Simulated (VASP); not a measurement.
# A VASP study of Gd (Gadolinium) (LDA + U): structure first, properties next, part 10 of 12

What structure does Gd (Gadolinium) take at this level, and what are its properties? The start is a cell from a database of measured crystal structures.

VASP 6.6.1, plane waves and PAW; the level of theory is named at each step.

Still holding for the runs below: The magnetic order is the lowest of the few collinear ones that converged above; longer or canted patterns were not tried. The k-mesh is coarse for a metal.

So far, moment of the cell, from the last line of the log (μB): step 2 (magnetic order: ferromagnetic) 15.5; step 8 (full relaxation (LDA + U)) 15.4; step 9 (second relaxation) 15.3. The relaxed cell has a = 3.503, c = 5.598 Å (conventional setting).

## Step 12: Density of states (LDA + U)

Level of this step: LDA, DFT+U (Gd f 5 eV), spin-polarised from a ferromagnetic start; plane waves and PAW (Gd) (VASP).

Here the states are counted by energy and projected on the atoms. The mesh is finer than in the run before.

The input, INCAR:

```
SYSTEM = Gd
PREC = Accurate
ENCUT = 450
EDIFF = 1E-06
NELM = 150
ISMEAR = -5
SIGMA = 0.2
LREAL = .FALSE.
ALGO = Normal
GGA = CA
NBANDS = 40
ISPIN = 2
MAGMOM = 7.115 7.115
LDAU = .TRUE.
LDAUTYPE = 2
LDAUL = 3
LDAUU = 5
LDAUJ = 0
LDAUPRINT = 1
LASPH = .TRUE.
LMAXMIX = 6
AMIX = 0.2
BMIX = 1E-04
AMIX_MAG = 0.8
BMIX_MAG = 1E-04
LORBIT = 11
LWAVE = .FALSE.
LCHARG = .FALSE.
KPAR = 4
NEDOS = 2001
```

The input, POSCAR:

```
Gd
1.0
    3.5030593686      0.0000000000      0.0000000000
   -1.7515296843      3.0337384041      0.0000000000
    0.0000000000      0.0000000000      5.5976249190
Gd
2
Direct
    0.3333333333      0.6666666667      0.2500000000
    0.6666666667      0.3333333333      0.7500000000
```

The input, KPOINTS:

```
Automatic mesh
0
Gamma
11 11 6
0 0 0
```

Potentials, in the order of the species: Gd (PBE family, release 64).

Run with:

```
$ mpirun -np 4 vasp_std
```

The log of the run:

```text
[... set-up lines as in an earlier step ...]
 entering main loop
       N       E                     dE             d eps       ncg     rms          rms(c)
DAV:   1     0.251353129487E+03    0.25135E+03   -0.99324E+03 16088   0.399E+03
DAV:   2     0.360715222026E+02   -0.21528E+03   -0.18138E+03 15904   0.466E+02
DAV:   3    -0.413663002315E+01   -0.40208E+02   -0.38332E+02 15568   0.131E+02
DAV:   4    -0.123483211143E+02   -0.82117E+01   -0.81065E+01 19584   0.479E+01
DAV:   5    -0.136185906950E+02   -0.12703E+01   -0.12666E+01 19648   0.161E+01    0.546E+01
DAV:   6    -0.219679363408E+02   -0.83493E+01   -0.68026E+00 15672   0.824E+01    0.367E+01
DAV:   7    -0.226727730214E+02   -0.70484E+00   -0.18656E+00 18304   0.157E+01    0.449E+01
DAV:   8    -0.226928462086E+02   -0.20073E-01   -0.21625E-01 17560   0.196E+00    0.552E+01
DAV:   9    -0.226965390642E+02   -0.36929E-02   -0.34346E-02 17640   0.156E+00    0.322E+01
DAV:  10    -0.227016546798E+02   -0.51156E-02   -0.40362E-02 18240   0.103E+00    0.383E+00
DAV:  11    -0.227030523722E+02   -0.13977E-02   -0.86657E-03 17096   0.107E+00    0.436E+00
DAV:  12    -0.227024096757E+02    0.64270E-03   -0.16735E-03 18864   0.422E-01    0.391E+00
DAV:  13    -0.227020922021E+02    0.31747E-03   -0.14669E-03 19016   0.178E-01    0.775E-01
DAV:  14    -0.227020688759E+02    0.23326E-04   -0.19693E-04 18352   0.980E-02    0.802E-02
DAV:  15    -0.227020601811E+02    0.86949E-05   -0.23159E-05 19408   0.358E-02    0.282E-02
DAV:  16    -0.227020539140E+02    0.62671E-05   -0.86205E-07  9040   0.103E-02    0.480E-02
DAV:  17    -0.227020507502E+02    0.31638E-05   -0.12723E-06 11848   0.782E-03    0.239E-02
DAV:  18    -0.227020492282E+02    0.15220E-05   -0.20947E-07  7704   0.529E-03    0.103E-02
DAV:  19    -0.227020488884E+02    0.33973E-06   -0.18118E-07  7120   0.447E-03
   1 F= -.22702049E+02 E0= -.22702049E+02  d E =0.000000E+00  mag=    15.3842
 -----------------------------------------------------------------------------
|                                                                             |
|           W    W    AA    RRRRR   N    N  II  N    N   GGGG   !!!           |
|           W    W   A  A   R    R  NN   N  II  NN   N  G    G  !!!           |
|           W    W  A    A  R    R  N N  N  II  N N  N  G       !!!           |
|           W WW W  AAAAAA  RRRRR   N  N N  II  N  N N  G  GGG   !            |
|           WW  WW  A    A  R   R   N   NN  II  N   NN  G    G                |
|           W    W  A    A  R    R  N    N  II  N    N   GGGG   !!!           |
|                                                                             |
|     Tetrahedron method does not include variations of the Fermi             |
|     occupations, so forces and stress will be inaccurate. We suggest        |
|     using a different smearing scheme ISMEAR = 1 or 2 for metals in         |
|     relaxations.                                                            |
|                                                                             |
 -----------------------------------------------------------------------------
```

Run time: 31 s. Hardware: 4 MPI ranks of Intel Xeon 6975P-C (Granite Rapids), shared host; peak memory 1.2 GiB.

OUTCAR, selected parts (step 12):

```text
   k-points           NKPTS =     64   k-points in BZ     NKDIM =     64   number of bands    NBANDS=     40

   NELECT =      36.0000    total number of electrons

atom =   1  type =  1  l = 3

 onsite density matrix

spin component  1

  0.9898 -0.0000 -0.0000  0.0000  0.0000  0.0000  0.0000
 -0.0000  0.9892  0.0000  0.0000  0.0000  0.0000  0.0000
 -0.0000  0.0000  0.9887 -0.0000 -0.0000  0.0000  0.0000
  0.0000  0.0000 -0.0000  0.9897  0.0000 -0.0000 -0.0000
  0.0000  0.0000 -0.0000  0.0000  0.9887 -0.0000 -0.0000
  0.0000  0.0000  0.0000 -0.0000 -0.0000  0.9892 -0.0000
  0.0000  0.0000  0.0000 -0.0000 -0.0000 -0.0000  0.9886

spin component  2

  0.0016 -0.0000 -0.0000 -0.0000  0.0000 -0.0000 -0.0000
 -0.0000  0.0019 -0.0000 -0.0000 -0.0000  0.0000 -0.0000
 -0.0000 -0.0000  0.0011  0.0000 -0.0000  0.0000  0.0000
 -0.0000 -0.0000  0.0000  0.0012  0.0000 -0.0000 -0.0000
  0.0000 -0.0000 -0.0000  0.0000  0.0011  0.0000 -0.0000
 -0.0000  0.0000  0.0000 -0.0000  0.0000  0.0019  0.0000
 -0.0000 -0.0000  0.0000 -0.0000 -0.0000  0.0000  0.0009

 occupancies and eigenvectors

  o =  0.0009  v =  0.0000  0.0000  0.0000  0.0000  0.0000  0.0000  0.0000 -0.0000 -0.0000  0.0000 -0.0000 -0.0000 -0.0000 -1.0000      0.0000  0.0000  0.0000  0.0000  0.0000  0.0000  0.0000  0.0000  0.0000  0.0000  0.0000  0.0000  0.0000  0.0000
  o =  0.0011  v =  0.0000  0.0000  0.0000  0.0000  0.0000  0.0000  0.0000 -0.0000  0.0000 -1.0000  0.0000 -0.0003  0.0000  0.0000      0.0000  0.0000  0.0000  0.0000  0.0000  0.0000  0.0000  0.0000  0.0000  0.0000  0.0000  0.0000  0.0000  0.0000
  o =  0.0011  v =  0.0000  0.0000  0.0000  0.0000  0.0000  0.0000  0.0000  0.0000  0.0000  0.0003 -0.0000 -1.0000  0.0000  0.0000      0.0000  0.0000  0.0000  0.0000  0.0000  0.0000  0.0000  0.0000  0.0000  0.0000  0.0000  0.0000  0.0000  0.0000
  o =  0.0012  v =  0.0000  0.0000  0.0000  0.0000  0.0000  0.0000  0.0000 -0.0000 -0.0000 -0.0000 -1.0000  0.0000 -0.0000  0.0000      0.0000  0.0000  0.0000  0.0000  0.0000  0.0000  0.0000  0.0000  0.0000  0.0000  0.0000  0.0000  0.0000  0.0000
  o =  0.0016  v =  0.0000  0.0000  0.0000  0.0000  0.0000  0.0000  0.0000  1.0000  0.0000 -0.0000 -0.0000  0.0000  0.0000 -0.0000      0.0000  0.0000  0.0000  0.0000  0.0000  0.0000  0.0000  0.0000  0.0000  0.0000  0.0000  0.0000  0.0000  0.0000
  o =  0.0019  v =  0.0000  0.0000  0.0000  0.0000  0.0000  0.0000  0.0000 -0.0000 -0.9984 -0.0000 -0.0000 -0.0000  0.0557  0.0000      0.0000  0.0000  0.0000  0.0000  0.0000  0.0000  0.0000  0.0000  0.0000  0.0000  0.0000  0.0000  0.0000  0.0000
  o =  0.0019  v =  0.0000  0.0000  0.0000  0.0000  0.0000  0.0000  0.0000  0.0000 -0.0557 -0.0000  0.0000 -0.0000 -0.9984  0.0000      0.0000  0.0000  0.0000  0.0000  0.0000  0.0000  0.0000  0.0000  0.0000  0.0000  0.0000  0.0000  0.0000  0.0000
  o =  0.9886  v = -0.0000  0.0000 -0.0000 -0.0000  0.0000 -0.0000  1.0000  0.0000  0.0000  0.0000  0.0000  0.0000  0.0000  0.0000      0.0000  0.0000  0.0000  0.0000  0.0000  0.0000  0.0000  0.0000  0.0000  0.0000  0.0000  0.0000  0.0000  0.0000
  o =  0.9887  v =  0.0000 -0.0000  1.0000  0.0000  0.0000 -0.0000  0.0000  0.0000  0.0000  0.0000  0.0000  0.0000  0.0000  0.0000      0.0000  0.0000  0.0000  0.0000  0.0000  0.0000  0.0000  0.0000  0.0000  0.0000  0.0000  0.0000  0.0000  0.0000
  o =  0.9887  v =  0.0000 -0.0000  0.0000 -0.0000 -1.0000  0.0000  0.0000  0.0000  0.0000  0.0000  0.0000  0.0000  0.0000  0.0000      0.0000  0.0000  0.0000  0.0000  0.0000  0.0000  0.0000  0.0000  0.0000  0.0000  0.0000  0.0000  0.0000  0.0000
  o =  0.9892  v =  0.0000 -0.3150 -0.0000 -0.0000 -0.0000 -0.9491  0.0000  0.0000  0.0000  0.0000  0.0000  0.0000  0.0000  0.0000      0.0000  0.0000  0.0000  0.0000  0.0000  0.0000  0.0000  0.0000  0.0000  0.0000  0.0000  0.0000  0.0000  0.0000
[...]
o =  0.0011  v =  0.0000  0.0000  0.0000  0.0000  0.0000  0.0000  0.0000  0.0000 -0.0000  0.0003  0.0000 -1.0000 -0.0000  0.0000      0.0000  0.0000  0.0000  0.0000  0.0000  0.0000  0.0000  0.0000  0.0000  0.0000  0.0000  0.0000  0.0000  0.0000
  o =  0.0012  v =  0.0000  0.0000  0.0000  0.0000  0.0000  0.0000  0.0000 -0.0000  0.0000  0.0000 -1.0000 -0.0000 -0.0000  0.0000      0.0000  0.0000  0.0000  0.0000  0.0000  0.0000  0.0000  0.0000  0.0000  0.0000  0.0000  0.0000  0.0000  0.0000
  o =  0.0016  v =  0.0000  0.0000  0.0000  0.0000  0.0000  0.0000  0.0000  1.0000 -0.0000 -0.0000 -0.0000 -0.0000  0.0000 -0.0000      0.0000  0.0000  0.0000  0.0000  0.0000  0.0000  0.0000  0.0000  0.0000  0.0000  0.0000  0.0000  0.0000  0.0000
  o =  0.0019  v =  0.0000  0.0000  0.0000  0.0000  0.0000  0.0000  0.0000  0.0000  0.0756 -0.0000  0.0000  0.0000 -0.9971  0.0000      0.0000  0.0000  0.0000  0.0000  0.0000  0.0000  0.0000  0.0000  0.0000  0.0000  0.0000  0.0000  0.0000  0.0000
  o =  0.0019  v =  0.0000  0.0000  0.0000  0.0000  0.0000  0.0000  0.0000 -0.0000 -0.9971 -0.0000  0.0000  0.0000 -0.0756 -0.0000      0.0000  0.0000  0.0000  0.0000  0.0000  0.0000  0.0000  0.0000  0.0000  0.0000  0.0000  0.0000  0.0000  0.0000
  o =  0.9886  v =  0.0000 -0.0000 -0.0000 -0.0000 -0.0000 -0.0000 -1.0000  0.0000  0.0000  0.0000  0.0000  0.0000  0.0000  0.0000      0.0000  0.0000  0.0000  0.0000  0.0000  0.0000  0.0000  0.0000  0.0000  0.0000  0.0000  0.0000  0.0000  0.0000
  o =  0.9887  v =  0.0000  0.0000  1.0000  0.0000  0.0000 -0.0000 -0.0000  0.0000  0.0000  0.0000  0.0000  0.0000  0.0000  0.0000      0.0000  0.0000  0.0000  0.0000  0.0000  0.0000  0.0000  0.0000  0.0000  0.0000  0.0000  0.0000  0.0000  0.0000
  o =  0.9887  v = -0.0000  0.0000 -0.0000 -0.0000  1.0000 -0.0000 -0.0000  0.0000  0.0000  0.0000  0.0000  0.0000  0.0000  0.0000      0.0000  0.0000  0.0000  0.0000  0.0000  0.0000  0.0000  0.0000  0.0000  0.0000  0.0000  0.0000  0.0000  0.0000
  o =  0.9892  v = -0.0000 -0.9547  0.0000 -0.0000  0.0000 -0.2976  0.0000  0.0000  0.0000  0.0000  0.0000  0.0000  0.0000  0.0000      0.0000  0.0000  0.0000  0.0000  0.0000  0.0000  0.0000  0.0000  0.0000  0.0000  0.0000  0.0000  0.0000  0.0000
  o =  0.9892  v = -0.0000  0.2976 -0.0000 -0.0000 -0.0000 -0.9547 -0.0000  0.0000  0.0000  0.0000  0.0000  0.0000  0.0000  0.0000      0.0000  0.0000  0.0000  0.0000  0.0000  0.0000  0.0000  0.0000  0.0000  0.0000  0.0000  0.0000  0.0000  0.0000
  o =  0.9897  v = -0.0000  0.0000  0.0000 -1.0000 -0.0000  0.0000  0.0000  0.0000  0.0000  0.0000  0.0000  0.0000  0.0000  0.0000      0.0000  0.0000  0.0000  0.0000  0.0000  0.0000  0.0000  0.0000  0.0000  0.0000  0.0000  0.0000  0.0000  0.0000
  o =  0.9898  v =  1.0000 -0.0000 -0.0000 -0.0000  0.0000 -0.0000  0.0000  0.0000  0.0000  0.0000  0.0000  0.0000  0.0000  0.0000      0.0000  0.0000  0.0000  0.0000  0.0000  0.0000  0.0000  0.0000  0.0000  0.0000  0.0000  0.0000  0.0000  0.0000

 E-fermi :   3.2387

 spin component 1
 k-point     1 :       0.0000    0.0000    0.0000
  band No.  band energies     occupation
    ...
     20      -3.9540      1.00000
     21      -3.9263      1.00000
     22      -3.9207      1.00000
     23      -1.9210      1.00000
     24       0.5801      1.00000
     25       4.5387      0.00000
     26       4.5387      0.00000
     27       4.6980      0.00000
     28       4.7934      0.00000
     29       5.2441      0.00000
    ...

 k-point     2 :       0.0909   -0.0000    0.0000
  band No.  band energies     occupation
    ...
     20      -3.9566      1.00000
     21      -3.9343      1.00000
     22      -3.9281      1.00000
     23      -1.6989      1.00000
     24       0.7969      1.00000
     25       4.0573     -0.00209
     26       4.4051      0.00000
     27       4.7567      0.00000
     28       4.9879      0.00000
     29       5.1079      0.00000
    ...

  Total        0.1647874      0.1647874      0.1721076      0.0000000      0.0000000      0.0000000
  in kB        4.4381812      4.4381812      4.6353347      0.0000000      0.0000000      0.0000000
  external PRESSURE =       4.5038991 kB  Pullay stress =       0.0000000 kB

  FREE ENERGIE OF THE ION-ELECTRON SYSTEM (eV)
  ---------------------------------------------------
  free  energy   TOTEN  =       -22.7020488884 eV

  energy  without entropy=      -22.7020488884  energy(sigma->0) =      -22.70204889

 magnetization (x)
# of ion       s       p       d       f       tot
--------------------------------------------------
    1        0.007  -0.031   0.236   6.909   7.121
    2        0.007  -0.031   0.236   6.909   7.121
--------------------------------------------------
tot          0.013  -0.063   0.473  13.818  14.241

[... 8 parts as in an earlier step ...]

[... 14 further parts left out ...]
```

With tetrahedra the forces and stress of a metal are not exact derivatives of the energy.

This step gave:

```
SCF cycles                                        : 19
irreducible k-points                              : 64
free energy (TOTEN)                               : -22.70 eV
Fermi energy                                      : 3.239 eV
pressure                                          : 0.4504 GPa
moment of the cell, from the last line of the log : 15.38 μB
DOS at the Fermi level                            : 1.994 states/eV/cell
```

The density of states has structure finer than the step of the table below, so its rows give means over 0.5 eV, whole bins alone (the curve runs from -12.0 to 2.46 eV). Peaks (eV: height): total up -7.24: 116; Gd f up -7.24: 115.

States under -12.0 eV and over 2.5 eV are left out. Table of density of states by energy, zero at the Fermi level; means over each step; values in states/eV/cell:

| energy (eV) | total down | total up | Gd f up | Gd f down |
| --- | --- | --- | --- | --- |
| -8.0 | 0 | 0 | 0 | 0 |
| -7.5 | 0 | 14.3 | 14.1 | 0 |
| -7.0 | 0 | 13.6 | 13.4 | 0 |
| -6.5 | 0 | 0 | 0 | 0 |
| -6.0 | 0 | 0 | 0 | 0 |
| -5.5 | 0 | 0 | 0 | 0 |
| -5.0 | 0 | 0.0246 | 0 | 0 |
| -4.5 | 6.8e-4 | 0.0825 | 0 | 0 |
| -4.0 | 0.0446 | 0.132 | 0 | 0 |
| -3.5 | 0.0937 | 0.196 | 0 | 0 |
| -3.0 | 0.142 | 0.311 | 0 | 0 |
| -2.5 | 0.213 | 0.821 | 0.00146 | 0 |
| -2.0 | 0.385 | 1.08 | 0.00310 | 4.9e-4 |
| -1.5 | 0.984 | 1.25 | 0.00465 | 0.00369 |
| -1.0 | 1.25 | 1.00 | 0.00401 | 0.0110 |
| -0.5 | 1.01 | 1.60 | 0.00890 | 0.0137 |
| 0.0 | 1.11 | 1.16 | 0.00778 | 0.0302 |
| 0.5 | 1.96 | 1.15 | 0.00816 | 0.108 |
| 1.0 | 0.756 | 1.93 | 0.0128 | 0.0818 |
| 1.5 | 2.32 | 1.82 | 0.0110 | 0.537 |
| 2.0 | 2.79 | 1.43 | 0.00896 | 1.29 |

The finer mesh and the other smearing move the Fermi level by -0.02 eV from the 7×7×4 run, a small shift, which tests the Fermi level alone.

[end of part 10 of 12]

[Lines on the potential files, build, host, timing and source positions are cut from VASP's logs without a mark.]

[Logs are printed without paths, hosts, clocks, repeated set-up lines and the standing remarks that a program may print on its own settings, such as how far it seeks lower states.]

[Hosts, paths, dates, database ids (printed as entryN), source tags and the programs' standing remarks are cut or masked in the printed files.]

[A measured line is paired with the nearest computed mode of its activity, which favours agreement.]

[In band tables of VASP the shares of atoms and orbitals are scaled to a sum of 1 inside the atoms' spheres.]
